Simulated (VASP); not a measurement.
Computed with LDA (Ceperley-Alder, Perdew-Zunger) with spin-orbit coupling, VASP's LDA PAW potentials (set 64) (plane waves; VASP).

VASP input:

INCAR:
```
SYSTEM = MgSe
PREC = Accurate
ENCUT = 400
EDIFF = 1E-6
NELM = 100
ALGO = Normal
LREAL = .FALSE.
LASPH = .TRUE.
ISMEAR = 0
SIGMA = 0.05
LMAXMIX = 4
LWAVE = .FALSE.
LCHARG = .FALSE.
LSORBIT = .TRUE.
MAGMOM = 0 0 0 0 0 0
GGA_COMPAT = .FALSE.
```

File KPOINTS:
```
kpoints
0
Gamma
 8 8 8
0 0 0
```

KPOINTS_OPT:
```
k-points along high-symmetry lines
8
Line-mode
Reciprocal
  0.000000   0.000000   0.000000 ! GAMMA
  0.500000   0.000000   0.500000 ! X

  0.500000   0.000000   0.500000 ! X
  0.625000   0.250000   0.625000 ! U

  0.375000   0.375000   0.750000 ! K
  0.000000   0.000000   0.000000 ! GAMMA

  0.000000   0.000000   0.000000 ! GAMMA
  0.500000   0.500000   0.500000 ! L

  0.500000   0.500000   0.500000 ! L
  0.500000   0.250000   0.750000 ! W

  0.500000   0.250000   0.750000 ! W
  0.500000   0.000000   0.500000 ! X
```

**POSCAR**
```
MgSe
1
    0.0000000000     2.6915963187     2.6915963187
    2.6915963187     0.0000000000     2.6915963187
    2.6915963187     2.6915963187     0.0000000000
Mg Se
1 1
Direct
  0.0000000000   0.0000000000   0.0000000000
  0.5000000000   0.5000000000   0.5000000000
```

POTCAR, in this order: Mg Se (LDA.64 set). Program: vasp_ncl.

The run wrote:

**OSZICAR**
```
       N       E                     dE             d eps       ncg     rms          rms(c)
DAV:   1     0.236499577309E+02    0.23650E+02   -0.25804E+03   928   0.652E+02
DAV:   2    -0.704242901354E+01   -0.30692E+02   -0.27990E+02  1368   0.122E+02
DAV:   3    -0.893730054637E+01   -0.18949E+01   -0.18870E+01  1232   0.326E+01
DAV:   4    -0.894973691694E+01   -0.12436E-01   -0.12436E-01  1080   0.318E+00
DAV:   5    -0.894981735862E+01   -0.80442E-04   -0.80439E-04  1248   0.256E-01    0.317E+00
DAV:   6    -0.867227264369E+01    0.27754E+00   -0.29278E-01  1032   0.354E+00    0.198E+00
DAV:   7    -0.862295518709E+01    0.49317E-01   -0.12769E-01  1168   0.232E+00    0.986E-01
DAV:   8    -0.861978379260E+01    0.31714E-02   -0.39002E-03  1096   0.466E-01    0.546E-01
DAV:   9    -0.861947146892E+01    0.31232E-03   -0.72415E-04  1128   0.213E-01    0.131E-01
DAV:  10    -0.861945709763E+01    0.14371E-04   -0.88957E-06  1104   0.241E-02    0.102E-01
DAV:  11    -0.861944422775E+01    0.12870E-04   -0.59147E-05  1080   0.490E-02    0.543E-03
DAV:  12    -0.861944372314E+01    0.50461E-06   -0.25710E-06  1064   0.125E-02
   1 F= -.86194437E+01 E0= -.86194437E+01  d E =-.587004E-16  mag=     0.0000     0.0000     0.0000
       N       E                     dE             ncg
       N       E                     dE             ncg
```

OUTCAR:
```
------------------------ aborting loop because EDIFF is reached ----------------------------------------
  FORCE on cell =-STRESS in cart. coord.  units (eV):
  Direction    XX          YY          ZZ          XY          YZ          ZX
  --------------------------------------------------------------------------------------
  Total        0.0001264      0.0001264      0.0001264      0.0000000      0.0000000     -0.0000000
  in kB        0.0051938      0.0051938      0.0051938      0.0000000      0.0000000     -0.0000000
  external PRESSURE =       0.0051938 kB  Pullay stress =       0.0000000 kB
  volume of cell :       39.00
      direct lattice vectors                 reciprocal lattice vectors
     0.000000000  2.691596319  2.691596319    -0.185763369  0.185763369  0.185763369
     2.691596319  0.000000000  2.691596319     0.185763369 -0.185763369  0.185763369
     2.691596319  2.691596319  0.000000000     0.185763369  0.185763369 -0.185763369
 POSITION                                       TOTAL-FORCE (eV/Angst)
 -----------------------------------------------------------------------------------
      0.00000      0.00000      0.00000        -0.000000      0.000000     -0.000000
      2.69160      2.69160      2.69160         0.000000     -0.000000      0.000000
 -----------------------------------------------------------------------------------
    total drift:                                0.000000      0.000000      0.000000
  FREE ENERGIE OF THE ION-ELECTRON SYSTEM (eV)
  ---------------------------------------------------
  free  energy   TOTEN  =        -8.6194437231 eV

  energy  without entropy=       -8.6194437231  energy(sigma->0) =       -8.61944372

 Ion:    1  E_soc:     -0.0000708

 Ion:    2  E_soc:     -0.0368643
```
(Selected blocks of OUTCAR.)

### OUTCAR
```
 val. band max:        3.6441307104   @ k =   0.0000   0.0000   0.0000

 cond. band min:       5.2106698882   @ k =   0.5000   0.5000   0.0000


 Fermi energy:         3.9099350923

 k-point     1 :       0.0000    0.0000    0.0000
  band No.  band energies     occupation
      1      -9.6813      1.00000
      2      -9.6813      1.00000
      3       3.2085      1.00000
      4       3.2085      1.00000
      5       3.6441      1.00000
      6       3.6441      1.00000
      7       3.6441      1.00000
      8       3.6441      1.00000
      9       6.1582      0.00000
     10       6.1582      0.00000
     11      10.8401      0.00000
     12      10.8401      0.00000
     13      10.8401      0.00000
     14      10.8401      0.00000
     15      10.8533      0.00000
     16      10.8533      0.00000

 k-point     2 :       0.1250    0.0000    0.0000
  band No.  band energies     occupation
      1      -9.5393      1.00000
      2      -9.5393      1.00000
      3       2.1964      1.00000
      4       2.1964      1.00000
      5       3.2717      1.00000
      6       3.2717      1.00000
      7       3.5318      1.00000
      8       3.5318      1.00000
      9       7.1360      0.00000
     10       7.1360      0.00000
     11      10.5501      0.00000
     12      10.5501      0.00000
     13      11.0852      0.00000
     14      11.0852      0.00000
     15      11.0894      0.00000
     16      11.0894      0.00000

 k-point     3 :       0.2500    0.0000    0.0000
  band No.  band energies     occupation
      1      -9.1564      1.00000
      2      -9.1564      1.00000
      3       0.3346      1.00000
      4       0.3346      1.00000
      5       3.0214      1.00000
      6       3.0214      1.00000
      7       3.2911      1.00000
      8       3.2911      1.00000
      9       7.6107      0.00000
     10       7.6107      0.00000
     11      10.5283      0.00000
     12      10.5283      0.00000
     13      10.5338      0.00000
...
```

The structure comes from a computed database's MgSe entry (Fm-3m); how it stands against other phases isn't given here. It was relaxed first.
